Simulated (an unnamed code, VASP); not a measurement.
# Mo2SNO (Mo2NOS MXene bilayer, like faces together): VASP beside the unnamed code

Aim: how closely do two programs agree when they are given the same cell, functional and k mesh? The cell is taken from a series of runs on this material, whose earlier steps may have relaxed, scaled, displaced or heated it; both programs get it as it stands.

Program: the unnamed code. Level of theory: plane waves, with VASP 6.6.1 beside it; PBEsol with D3(BJ). Results are calculated unless marked as measured.

**1. Set-up**

The cell holds 10 atoms: 2 S, 4 Mo, 2 N and 2 O. Cell: a = 2.912 Å, b = 2.912 Å, c = 31.395 Å, α = 90.0°, β = 90.0°, γ = 120.0°. Vacuum lies along c.

Structure file:

```cif
data_structure
_symmetry_space_group_name_H-M 'P 1'
_symmetry_Int_Tables_number 1
_cell_length_a 2.9117
_cell_length_b 2.9117
_cell_length_c 31.3948
_cell_angle_alpha 90.000
_cell_angle_beta 90.000
_cell_angle_gamma 120.000
_cell_volume 230.51
loop_
_atom_site_label
_atom_site_type_symbol
_atom_site_fract_x
_atom_site_fract_y
_atom_site_fract_z
_atom_site_occupancy
S1 S 0.33333 0.66667 0.28667 1
S2 S 0.66667 0.33333 0.71333 1
Mo3 Mo 0.66667 0.33333 0.33929 1
Mo4 Mo 0.33333 0.66667 0.42680 1
Mo5 Mo 0.00000 0.00000 0.66071 1
Mo6 Mo 0.66667 0.33333 0.57321 1
N7 N 0.00000 0.00000 0.38505 1
N8 N 0.33333 0.66667 0.61496 1
O9 O 0.66667 0.33333 0.46334 1
O10 O 0.00000 0.00000 0.53671 1
```

**2. VASP: single point, PBEsol with D3(BJ)**

A single point takes one fixed geometry, so differences don't come from the geometry; what else differs is listed under the comparison.

Lines of VASP's logs that name or quote its potential files are left out.

Input file INCAR:

```
SYSTEM = Mo2SNO
PREC = Accurate
ENCUT = 520
EDIFF = 1E-06
NELM = 120
ISMEAR = -1
SIGMA = 0.02585
LREAL = .FALSE.
ALGO = Normal
GGA = PS
IVDW = 12
NBANDS = 55
LASPH = .TRUE.
LORBIT = 11
LWAVE = .FALSE.
LCHARG = .FALSE.
ISIF = 2
LDIPOL = .TRUE.
IDIPOL = 3
DIPOL = 0.5 0.5 0.5
LVHAR = .TRUE.
GGA_COMPAT = .FALSE.
NELMDL = -8
KPAR = 2
```

Input file POSCAR:

```
Mo2SNO
1.0
    2.9117448326      0.0000000000      0.0000000000
   -1.4558724163      2.5216449944      0.0000000000
    0.0000000000      0.0000000000     31.3947519946
S Mo N O
2 4 2 2
Direct
    0.3333333333      0.6666666667      0.2866721165
    0.6666666666      0.3333333334      0.7133278835
    0.6666666666      0.3333333334      0.3392918097
    0.3333333333      0.6666666667      0.4268003030
    1.0000000000      0.0000000000      0.6607107878
    0.6666666666      0.3333333334      0.5732090844
    1.0000000000      0.0000000000      0.3850457218
    0.3333333333      0.6666666667      0.6149582932
    0.6666666666      0.3333333334      0.4633358769
    1.0000000000      0.0000000000      0.5367119988
```

Input file KPOINTS:

```
Automatic mesh
0
Gamma
18 18 1
0 0 0
```

Potentials, in the order of the species: S, Mo_sv, N and O (PBE family, release 64).

Run with:

```console
$ mpirun -np 2 vasp_std
```

Numbers of over 12 decimals in the logs are rounded to 6 here.

What it wrote:

```text
[banner, memory and clock lines left out]
running    2 mpi-ranks, on    1 nodes
 distrk:  each k-point on    1 cores,    2 groups
 distr:  one band on    1 cores,    1 groups

 POSCAR found type information on POSCAR S MoN O
 POSCAR found :  4 types and      10 ions
|                                                                             |
|               ----> ADVICE to this user running VASP <----                  |
|                                                                             |
|     You enforced a specific xc type in the INCAR file but a different       |
|     [... a line on the potential file left out ...]
|     I HOPE YOU KNOW WHAT YOU ARE DOING!                                     |
|                                                                             |

 LDA part: xc-table for (Slater+PW92), standard interpolation
 POSCAR, INCAR and KPOINTS ok, starting setup
 FFT: planning ... GRIDC
 FFT: planning ... GRID_SOFT
 FFT: planning ... GRID
 WAVECAR not read
 entering main loop
       N       E                     dE             d eps       ncg     rms          rms(c)
DAV:   1     0.946800673617E+03    0.94680E+03   -0.54053E+04  4774   0.153E+03
DAV:   2    -0.414056475756E+02   -0.98821E+03   -0.96503E+03  4830   0.435E+02
DAV:   3    -0.101729727542E+03   -0.60324E+02   -0.58693E+02  5110   0.998E+01
DAV:   4    -0.103785276373E+03   -0.20555E+01   -0.20267E+01  5140   0.170E+01
DAV:   5    -0.103846202602E+03   -0.60926E-01   -0.60720E-01  4996   0.268E+00
DAV:   6    -0.103848761997E+03   -0.25594E-02   -0.25561E-02  5268   0.504E-01
DAV:   7    -0.103848885221E+03   -0.12322E-03   -0.12317E-03  5005   0.948E-02
DAV:   8    -0.103848891579E+03   -0.63582E-05   -0.63569E-05  4781   0.190E-02    0.644E+01
DAV:   9    -0.941307123934E+02    0.97182E+01   -0.10291E+02  4521   0.436E+01    0.218E+01
DAV:  10    -0.103935400438E+03   -0.98047E+01   -0.88397E+01  4793   0.380E+01    0.257E+01
DAV:  11    -0.100908946201E+03    0.30265E+01   -0.14739E+02  5638   0.377E+01    0.245E+01
DAV:  12    -0.198449655816E+03   -0.97541E+02   -0.10664E+03  6288   0.415E+01    0.838E+01
DAV:  13    -0.113314799216E+03    0.85135E+02   -0.21933E+02  5020   0.282E+01    0.288E+01
DAV:  14    -0.917456323791E+02    0.21569E+02   -0.22271E+02  5204   0.203E+01    0.759E+00
[...]
DAV:  30    -0.913580582436E+02    0.41437E-04   -0.12166E-04  5205   0.359E-02    0.905E-02
DAV:  31    -0.913580606124E+02   -0.23688E-05   -0.25518E-05  4684   0.202E-02    0.689E-02
DAV:  32    -0.913580741016E+02   -0.13489E-04   -0.14642E-05  4348   0.118E-02    0.593E-02
DAV:  33    -0.913580777612E+02   -0.36596E-05   -0.12078E-04  5030   0.287E-02    0.222E-02
DAV:  34    -0.913580808784E+02   -0.31172E-05   -0.58678E-06  4213   0.843E-03    0.205E-02
DAV:  35    -0.913580825571E+02   -0.16787E-05   -0.34723E-07  2791   0.214E-03    0.185E-02
DAV:  36    -0.913580871631E+02   -0.46060E-05   -0.16600E-06  3206   0.471E-03    0.784E-03
DAV:  37    -0.913580879115E+02   -0.74845E-06   -0.73511E-07  2791   0.276E-03
   1 F= -.94422417E+02 E0= -.94415177E+02  d E =-.144796E-01
```

From OUTCAR (step 2):

```text
ion  position               nearest neighbor table
   1  0.333  0.667  0.287-   3 2.36   3 2.36   3 2.36
   2  0.667  0.333  0.713-   5 2.36   5 2.36   5 2.36
   3  0.667  0.333  0.339-   7 2.21   7 2.21   7 2.21   1 2.36   1 2.36   1 2.36   4 3.22   4 3.22
                             4 3.22
   4  0.333  0.667  0.427-   9 2.04   9 2.04   9 2.04   7 2.13   7 2.13   7 2.13   3 3.22   3 3.22
                             3 3.22
   5  0.000  0.000  0.661-   8 2.21   8 2.21   8 2.21   2 2.36   2 2.36   2 2.36   6 3.22   6 3.22
                             6 3.22
   6  0.667  0.333  0.573-  10 2.03  10 2.03  10 2.03   8 2.13   8 2.13   8 2.13   5 3.22   5 3.22
                             5 3.22
   7  0.000  0.000  0.385-   4 2.13   4 2.13   4 2.13   3 2.21   3 2.21   3 2.21
   8  0.333  0.667  0.615-   6 2.13   6 2.13   6 2.13   5 2.21   5 2.21   5 2.21
   9  0.667  0.333  0.463-   4 2.04   4 2.04   4 2.04
  10  0.000  0.000  0.537-   6 2.03   6 2.03   6 2.03

  LATTYP: Found a hexagonal cell.
 ALAT       =     2.9117448326
 C/A-ratio  =    10.7821096283

 Subroutine GETGRP returns: Found  6 space group operations
 (whereof  6 operations were pure point group operations)

The static configuration has the point symmetry C_3v.

 Found     37 irreducible k-points:

   k-points           NKPTS =     37   k-points in BZ     NKDIM =     37   number of bands    NBANDS=     55

   dimension x,y,z NGX =    24 NGY =   24 NGZ =  240
   dimension x,y,z NGXF=    48 NGYF=   48 NGZF=  480

   ENCUT  =  520.0 eV  38.22 Ry    6.18 a.u.   5.41  5.41 58.37*2*pi/ulx,y,z

   NELECT =      90.0000    total number of electrons

 k-points in reciprocal lattice and weights: Automatic mesh
   0.00000000  0.00000000  0.00000000       0.003
   0.05555556 -0.00000000  0.00000000       0.019
   0.11111111 -0.00000000  0.00000000       0.019
   0.16666667 -0.00000000  0.00000000       0.019
   0.22222222  0.00000000  0.00000000       0.019
   0.27777778 -0.00000000  0.00000000       0.019
   0.33333333  0.00000000  0.00000000       0.019
   0.38888889 -0.00000000  0.00000000       0.019
   0.44444444  0.00000000  0.00000000       0.019
[...]
0.33333333  0.27777778  0.00000000       0.037
   0.33333333  0.33333333  0.00000000       0.006

 dipolmoment           0.000000      0.000000      0.000166 electrons x Angstroem

 average (electrostatic) potential at core
       1 -89.3171       2 -89.3171       3 -79.2177       4 -79.8536       5 -79.2180
       6 -79.8552       7 -67.2076       8 -67.2092       9 -73.4212      10 -73.4110

 E-fermi :   2.8775

 k-point     1 :       0.0000    0.0000    0.0000
  band No.  band energies     occupation
    ...
     46       2.0265      2.00000
     47       2.7382      1.99092
     48       2.7382      1.99092
     49       2.7462      1.98765
     50       2.7462      1.98765
     51       3.2220      0.00000
     52       3.3960      0.00000
     53       5.4576      0.00000
     54       5.4598      0.00000
     55       5.4860      0.00000

 k-point     2 :       0.0556   -0.0000    0.0000
  band No.  band energies     occupation
    ...
     46       2.2678      2.00000
     47       2.6906      1.99855
     48       2.7015      1.99780
     49       2.7412      1.98980
     50       2.7488      1.98637
     51       3.2658      0.00000
     52       3.4301      0.00000
     53       5.3490      0.00000
     54       5.3558      0.00000
     55       5.4804      0.00000

 k-point     3 :       0.1111   -0.0000    0.0000
  band No.  band energies     occupation
    ...
     44       2.2614      2.00000
     45       2.4449      2.00000
     46       2.4682      2.00000
     47       2.6828      1.99893
     48       2.7394      1.99050
     49       2.9584      0.08399
     50       2.9665      0.06203
     51       3.4096      0.00000
     52       3.5257      0.00000
     53       5.1158      0.00000
    ...

 Edisp (eV)   -3.06433

  Total       0.29830     0.29830     0.25223    -0.00000     0.00000     0.00000
  in kB       2.07331     2.07331     1.75311    -0.00000     0.00000     0.00000
  external pressure =        1.97 kB  Pullay stress =        0.00 kB

  energy-cutoff  :      520.00
  volume of cell :      230.51
      direct lattice vectors                 reciprocal lattice vectors
     2.911744833  0.000000000  0.000000000     0.343436687  0.198283264  0.000000000
    -1.455872416  2.521644994  0.000000000     0.000000000  0.396566528  0.000000000
     0.000000000  0.000000000 31.394751995     0.000000000  0.000000000  0.031852457

 POSITION                                       TOTAL-FORCE (eV/Angst)
 -----------------------------------------------------------------------------------
     -0.00000      1.68110      9.00000         0.000000     -0.000000      0.019692
      1.45587      0.84055     22.39475         0.000000     -0.000000     -0.020882
      1.45587      0.84055     10.65198        -0.000000      0.000000     -0.070895
     -0.00000      1.68110     13.39929         0.000000      0.000000     -0.044527
      0.00000      0.00000     20.74285         0.000000     -0.000000      0.073422
      1.45587      0.84055     17.99576        -0.000000      0.000000      0.048989
      0.00000      0.00000     12.08841         0.000000     -0.000000      0.011861
     -0.00000      1.68110     19.30646         0.000000     -0.000000     -0.012510
      1.45587      0.84055     14.54631         0.000000     -0.000000      0.083143
      0.00000      0.00000     16.84994         0.000000     -0.000000     -0.088293
 -----------------------------------------------------------------------------------
    total drift:                                0.000002     -0.000001     -0.000349

  FREE ENERGIE OF THE ION-ELECTRON SYSTEM (eV)
  ---------------------------------------------------
  free  energy   TOTEN  =       -94.4224169675 eV

  energy  without entropy=      -94.4079373354  energy(sigma->0) =      -94.41517715

 vacuum level on the upper side and lower side of the slab         7.890         7.887

 total charge
# of ion       s       p       d       tot
------------------------------------------
    1        1.366   2.331   0.000   3.697
    2        1.366   2.331   0.000   3.697
    3        2.293   6.222   4.077  12.592
    4        2.298   6.253   3.913  12.465
    5        2.293   6.222   4.077  12.593
    6        2.299   6.253   3.912  12.464
    7        1.234   2.486   0.000   3.719
    8        1.234   2.486   0.000   3.719
    9        1.579   3.395   0.000   4.974
   10        1.580   3.395   0.000   4.975
--------------------------------------------------
tot         17.542  41.374  15.979  74.895

[... 3 further parts left out ...]
```

This run has no spin polarisation, so a moment on Mo, if there is one, isn't seen. The PAW data sets were made with PBE, which is usual practice but a small mismatch for other functionals.

(Part 1 of 2 ends here.)

[Lines on the potential files, build, host, timing and source positions are cut from VASP's logs without a mark.]

[Logs are printed without paths, hosts, clocks, repeated set-up lines and the standing remarks that a program may print on its own settings, such as how far it seeks lower states.]

[Hosts, paths, dates, database ids (printed as entryN), source tags and the programs' standing remarks are cut or masked in the printed files.]

[VASP runs that did not converge can be left out without a line of their own.]
